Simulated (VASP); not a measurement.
```yaml
crystal:
  lattice:
    - [0.00000, 4.29840, 4.29840]
    - [4.29840, 0.00000, 4.29840]
    - [4.29840, 4.29840, 0.00000]
  atoms:
    - { symbol: Rb, position: [0.25000, 0.25000, 0.25000] }
    - { symbol: Rb, position: [0.75000, 0.75000, 0.75000] }
    - { symbol: Te, position: [0.00000, 0.00000, 0.00000] }
```

Level of theory: PBE GGA, VASP's PBE PAW potentials (set 64) (plane waves; VASP). Numerical set-up: 400 eV cut-off, Gaussian smearing of 0.050 eV, potentials Rb_sv Te.

Unless said otherwise, spin-orbit coupling is left out, though it shifts the bands of the heavy elements here.

Problem. Give the energies of bands 10 to 15 at the high-symmetry points, in eV from the valence-band maximum.

Solution. 
```tsv
band	Γ	X	U	L	W
10	-0.19	-0.73	-0.55	-0.57	-0.39
11	-0.19	0.00	-0.20	-0.07	-0.39
12	-0.19	0.00	-0.02	-0.07	-0.01
13	1.89	3.02	3.20	3.73	3.19
14	4.38	3.94	4.18	4.12	4.53
15	4.38	5.35	5.11	4.68	4.53
```

The gap is indirect, 1.89 eV, from the valence maximum at X to the conduction minimum at Γ.

The structure comes from a computed database's Rb2Te entry (Fm-3m); how it stands against other phases isn't given here. It was relaxed first.
